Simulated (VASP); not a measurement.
Method: r2SCAN meta-GGA, VASP's PBE PAW potentials (set 64) (plane waves; VASP 6.6.1).

VASP ran on this input.

### INCAR
```
SYSTEM = Y(100) slab
PREC = Normal
ENCUT = 400
EDIFF = 1E-6
NELM = 100
ALGO = Normal
LREAL = .FALSE.
LASPH = .TRUE.
ISMEAR = 1
SIGMA = 0.1
METAGGA = R2SCAN
LMIXTAU = .TRUE.
LMAXMIX = 4
LWAVE = .FALSE.
LCHARG = .FALSE.
NELMIN = 4
LDIPOL = .TRUE.
IDIPOL = 3
DIPOL = 0.5 0.5 0.5
LVHAR = .TRUE.
LORBIT = 11
```

### KPOINTS
```
Automatic
0
G
  8 5 1
0 0 0
```

POSCAR:
```
Y(100) slab
1
    3.6843743769     0.0000000000     0.0000000000
    0.0000000000     5.6759451303     0.0000000000
    0.0000000000     0.0000000000    24.7135498117
Y
6
Direct
  0.5000000000   0.5000000000   0.3981545913
  0.0000000000   0.0000000000   0.3530049519
  0.0000000000   0.5000000000   0.5237491101
  0.5000000000   0.0000000000   0.4762508899
  0.5000000000   0.5000000000   0.6469950481
  0.0000000000   0.0000000000   0.6018454087
```

POTCAR, in this order: Y_sv (PBE.64 set). Program: vasp_std. Read from the step before: WAVECAR.

What VASP printed:

File OUTCAR:
```
 ion  position               nearest neighbor table
   1  0.500  0.500  0.398-   4 3.43   4 3.43   2 3.56   2 3.56   2 3.56   2 3.56   3 3.61   3 3.61
  LATTYP: Found a simple orthorhombic cell.
 ALAT       =     3.6843743769
 B/A-ratio  =     1.5405451644
 C/A-ratio  =     6.7076652054
 Subroutine PRICEL returns:
 Original cell was already a primitive cell.
 Subroutine GETGRP returns: Found  8 space group operations
The static configuration has the point symmetry C_2v.
 The point group associated with its full space group is D_2h.
The dynamic configuration has the point symmetry C_2v.
 Subroutine INISYM returns: Found  8 space group operations
 Subroutine IBZKPT returns following result:
 Found     15 irreducible k-points:

 Following reciprocal coordinates:
            Coordinates               Weight
  0.000000  0.000000  0.000000      1.000000
  0.125000  0.000000  0.000000      2.000000
  0.250000  0.000000  0.000000      2.000000
  0.375000  0.000000  0.000000      2.000000
  0.500000  0.000000  0.000000      1.000000
  0.000000  0.200000  0.000000      2.000000
  0.125000  0.200000  0.000000      4.000000
  0.250000  0.200000  0.000000      4.000000
  0.375000  0.200000  0.000000      4.000000
  0.500000  0.200000  0.000000      2.000000
  0.000000  0.400000  0.000000      2.000000
  0.125000  0.400000  0.000000      4.000000
  0.250000  0.400000  0.000000      4.000000
  0.375000  0.400000  0.000000      4.000000
  0.500000  0.400000  0.000000      2.000000
   k-points           NKPTS =     15   k-points in BZ     NKDIM =     15   number of bands    NBANDS=     39
   number of dos      NEDOS =    301   number of ions     NIONS =      6
   total plane-waves  NPLWV =  63504
   dimension x,y,z NGX =    18 NGY =   28 NGZ =  126
   dimension x,y,z NGXF=    36 NGYF=   56 NGZF=  252
   ions per type =               6
   PREC   = normal    normal or accurate (medium, high low for compatibility)
...
```

OSZICAR:
```
       N       E                     dE             d eps       ncg     rms          rms(c)
DAV:   1    -0.118880927202E+03   -0.11888E+03   -0.99473E-06   847   0.166E-02    0.456E-03
DAV:   2    -0.118880929293E+03   -0.20904E-05   -0.25797E-06   940   0.791E-03    0.712E-03
DAV:   3    -0.118880927675E+03    0.16181E-05   -0.70380E-07   822   0.435E-03    0.279E-03
DAV:   4    -0.118880927677E+03   -0.28504E-08   -0.15929E-07   753   0.209E-03
   1 F= -.11888093E+03 E0= -.11888148E+03  d E =0.165077E-02
```

**OUTCAR**
```
------------------------ aborting loop because EDIFF is reached ----------------------------------------
  FORCE on cell =-STRESS in cart. coord.  units (eV):
  Direction    XX          YY          ZZ          XY          YZ          ZX
  --------------------------------------------------------------------------------------
  Total       -0.6768057     -1.8803658     -0.0046872      0.0000000      0.0000000      0.0000000
  in kB       -2.0981546     -5.8292926     -0.0145307      0.0000000      0.0000000      0.0000000
  external PRESSURE =      -2.6473260 kB  Pullay stress =       0.0000000 kB
  volume of cell :      516.82
      direct lattice vectors                 reciprocal lattice vectors
     3.684374377  0.000000000  0.000000000     0.271416501  0.000000000  0.000000000
     0.000000000  5.675945130  0.000000000     0.000000000  0.176182112  0.000000000
     0.000000000  0.000000000 24.713549812     0.000000000  0.000000000  0.040463633
 POSITION                                       TOTAL-FORCE (eV/Angst)
 -----------------------------------------------------------------------------------
      1.84219      2.83797      9.83981         0.000000      0.000000     -0.008192
      0.00000      0.00000      8.72401         0.000000      0.000000      0.003589
      0.00000      2.83797     12.94370         0.000000      0.000000      0.014496
      1.84219      0.00000     11.76985         0.000000      0.000000     -0.014496
      1.84219      2.83797     15.98954         0.000000      0.000000     -0.003589
      0.00000      0.00000     14.87374         0.000000      0.000000      0.008192
 -----------------------------------------------------------------------------------
    total drift:                                0.000000      0.000000      0.000000
  FREE ENERGIE OF THE ION-ELECTRON SYSTEM (eV)
  ---------------------------------------------------
  free  energy   TOTEN  =      -118.8809276774 eV

  energy  without entropy=     -118.8825784462  energy(sigma->0) =     -118.88147793

 total charge

# of ion       s       p       d       f       tot
--------------------------------------------------
    1        2.276   6.222   0.862   0.007   9.367
    2        2.286   6.150   0.842   0.004   9.282
    3        2.264   6.278   0.883   0.008   9.433
    4        2.264   6.278   0.883   0.008   9.433
    5        2.286   6.150   0.842   0.004   9.282
    6        2.276   6.222   0.862   0.007   9.367
--------------------------------------------------
tot         13.652  37.301   5.174   0.037  56.163
```
(Selected blocks of OUTCAR.)

This is a static run: the electronic loop converged, and the atoms and cell were held fixed.

The cell is a thin slab with vacuum, built from Y (hcp): (100) face.
